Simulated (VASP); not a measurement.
A convergence study with VASP on CsBr (CsCl type): a few settings are varied, all else stays as given below, so the limit is that of these other settings.

```xyz
2
Lattice="4.2900 0.0000 0.0000 0.0000 4.2900 0.0000 0.0000 0.0000 4.2900" Properties=species:S:1:pos:R:3 pbc="T T T"
Cs     0.0000     0.0000     0.0000
Br     2.1450     2.1450     2.1450
```

Computed with PBE GGA, VASP's PBE PAW potentials (set 64) (plane waves; VASP). The last row used: 550 eV cut-off, 13×13×13 Γ-centred mesh, second-order Methfessel-Paxton smearing of 0.40 eV, potentials Cs_sv Br.

Gaps are read on the run's mesh, which can miss a band edge. CsBr is an insulator, so the shifts in energy and pressure at wide Methfessel-Paxton smearing (ISMEAR = 1 or 2) are artefacts: the occupations aren't monotonic in energy, and the Fermi level can settle near a band edge and leave false partial occupations.

```json
[
 {"setting": "ISMEAR = -1, SIGMA = 0.01, 3×3×3 mesh", "E (eV/atom)": "-2.9978", "pressure (GPa)": "1.11", "gap on the mesh (eV)": "4.502", "irreducible k-points": "4"},
 {"setting": "ISMEAR = -1, SIGMA = 0.2, 3×3×3 mesh", "E (eV/atom)": "-2.9978", "pressure (GPa)": "1.11", "gap on the mesh (eV)": "4.502", "irreducible k-points": "4"},
 {"setting": "ISMEAR = 0, SIGMA = 0.01, 3×3×3 mesh", "E (eV/atom)": "-2.9978", "pressure (GPa)": "1.11", "gap on the mesh (eV)": "4.502", "irreducible k-points": "4"},
 {"setting": "ISMEAR = 0, SIGMA = 0.2, 3×3×3 mesh", "E (eV/atom)": "-2.9978", "pressure (GPa)": "1.11", "gap on the mesh (eV)": "4.502", "irreducible k-points": "4"},
 {"setting": "ISMEAR = 1, SIGMA = 0.01, 3×3×3 mesh", "E (eV/atom)": "-2.9978", "pressure (GPa)": "1.11", "gap on the mesh (eV)": "4.502", "irreducible k-points": "4"},
 {"setting": "ISMEAR = 1, SIGMA = 0.2, 3×3×3 mesh", "E (eV/atom)": "-2.9958", "pressure (GPa)": "1.07", "gap on the mesh (eV)": "4.502", "irreducible k-points": "4"},
 {"setting": "ISMEAR = 2, SIGMA = 0.01, 3×3×3 mesh", "E (eV/atom)": "-2.9978", "pressure (GPa)": "1.11", "gap on the mesh (eV)": "4.502", "irreducible k-points": "4"},
 {"setting": "ISMEAR = 2, SIGMA = 0.2, 3×3×3 mesh", "E (eV/atom)": "-2.9963", "pressure (GPa)": "1.05", "gap on the mesh (eV)": "4.502", "irreducible k-points": "4"},
 {"setting": "ISMEAR = -1, SIGMA = 0.05, 7×7×7 mesh", "E (eV/atom)": "-3.0030", "pressure (GPa)": "1.06", "gap on the mesh (eV)": "4.508", "irreducible k-points": "20"},
 {"setting": "ISMEAR = -1, SIGMA = 0.2, 7×7×7 mesh", "E (eV/atom)": "-3.0030", "pressure (GPa)": "1.06", "gap on the mesh (eV)": "4.508", "irreducible k-points": "20"},
 {"setting": "ISMEAR = 0, SIGMA = 0.05, 7×7×7 mesh", "E (eV/atom)": "-3.0030", "pressure (GPa)": "1.06", "gap on the mesh (eV)": "4.508", "irreducible k-points": "20"},
 {"setting": "ISMEAR = 0, SIGMA = 0.2, 7×7×7 mesh", "E (eV/atom)": "-3.0030", "pressure (GPa)": "1.06", "gap on the mesh (eV)": "4.508", "irreducible k-points": "20"},
 {"setting": "ISMEAR = 1, SIGMA = 0.05, 7×7×7 mesh", "E (eV/atom)": "-3.0030", "pressure (GPa)": "1.06", "gap on the mesh (eV)": "4.508", "irreducible k-points": "20"},
 {"setting": "ISMEAR = 1, SIGMA = 0.2, 7×7×7 mesh", "E (eV/atom)": "-3.0020", "pressure (GPa)": "1.03", "gap on the mesh (eV)": "4.511", "irreducible k-points": "20"},
 {"setting": "ISMEAR = 2, SIGMA = 0.05, 7×7×7 mesh", "E (eV/atom)": "-3.0030", "pressure (GPa)": "1.06", "gap on the mesh (eV)": "4.508", "irreducible k-points": "20"},
 {"setting": "ISMEAR = 2, SIGMA = 0.2, 7×7×7 mesh", "E (eV/atom)": "-3.0026", "pressure (GPa)": "1.03", "gap on the mesh (eV)": "4.511", "irreducible k-points": "20"},
 {"setting": "ISMEAR = -1, SIGMA = 0.05, 13×13×13 mesh", "E (eV/atom)": "-3.0030", "pressure (GPa)": "1.06", "gap on the mesh (eV)": "4.508", "irreducible k-points": "84"},
 {"setting": "ISMEAR = -1, SIGMA = 0.4, 13×13×13 mesh", "E (eV/atom)": "(withheld)", "pressure (GPa)": "1.06", "gap on the mesh (eV)": "(withheld)", "irreducible k-points": "84"},
 {"setting": "ISMEAR = 0, SIGMA = 0.05, 13×13×13 mesh", "E (eV/atom)": "-3.0030", "pressure (GPa)": "1.06", "gap on the mesh (eV)": "4.508", "irreducible k-points": "84"},
 {"setting": "ISMEAR = 0, SIGMA = 0.4, 13×13×13 mesh", "E (eV/atom)": "-3.0030", "pressure (GPa)": "1.06", "gap on the mesh (eV)": "4.508", "irreducible k-points": "84"},
 {"setting": "ISMEAR = 1, SIGMA = 0.05, 13×13×13 mesh", "E (eV/atom)": "-3.0030", "pressure (GPa)": "1.06", "gap on the mesh (eV)": "4.508", "irreducible k-points": "84"},
 {"setting": "ISMEAR = 1, SIGMA = 0.4, 13×13×13 mesh", "E (eV/atom)": "-2.9971", "pressure (GPa)": "1.01", "gap on the mesh (eV)": "4.513", "irreducible k-points": "84"},
 {"setting": "ISMEAR = 2, SIGMA = 0.05, 13×13×13 mesh", "E (eV/atom)": "-3.0030", "pressure (GPa)": "1.06", "gap on the mesh (eV)": "4.508", "irreducible k-points": "84"},
 {"setting": "ISMEAR = 2, SIGMA = 0.4, 13×13×13 mesh", "E (eV/atom)": "-2.9977", "pressure (GPa)": "1.03", "gap on the mesh (eV)": "4.511", "irreducible k-points": "84"}
]
```

### Question
Some entries are withheld; supply them.

### Answer

- ISMEAR = -1, SIGMA = 0.4, 13×13×13 mesh, E (eV/atom): -3.0005
- ISMEAR = -1, SIGMA = 0.4, 13×13×13 mesh, gap on the mesh (eV): 4.510

ISMEAR = -1 is Fermi-Dirac smearing. Its long tails at 0.4 eV put some electrons across the gap, so the energy shifts here too, while Gaussian smearing (ISMEAR = 0) of the same width leaves it unchanged. This shift is also an artefact of the smearing, not a property of the ground state.

Left out are rungs that failed or repeat a setting and relaxations that didn't move; long series are thinned to 24 rows.

The compound is CsBr in the CsCl type structure. The cell was not relaxed at this level.
